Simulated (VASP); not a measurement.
Data:

```
ZrSe2
1.0
    1.88500    -3.26492     0.00000
    1.88500     3.26492     0.00000
    0.00000     0.00000     6.14000
Zr Se
1 2
Direct
  0.00000   0.00000   0.00000
  0.33333   0.66667   0.25500
  0.66667   0.33333   0.74500
```
Cell charge +0.02.

These are PBE GGA, VASP's PBE PAW potentials (set 64) (plane waves; VASP 6.6.1) values and carry that method's errors. Numerical set-up: NELECT = 23.98, 400 eV cut-off, 7×7×4 Γ-centred mesh, Gaussian smearing of 0.050 eV, potentials Zr_sv Se.

The cell is charged, with a uniform compensating background.

### Question
Give the stress tensor in GPa (positive for a compressed cell).

### Answer

```
1.86  0.00  0.00
0.00  1.86  0.00
0.00  0.00  2.66
```
The pressure is its mean diagonal, 2.13 GPa.

The compound is ZrSe2 in the 1T layered structure. The cell was not relaxed at this level. The run is one of a series of settings (NELECT = 23.98 against the base run), some of them coarse on purpose.
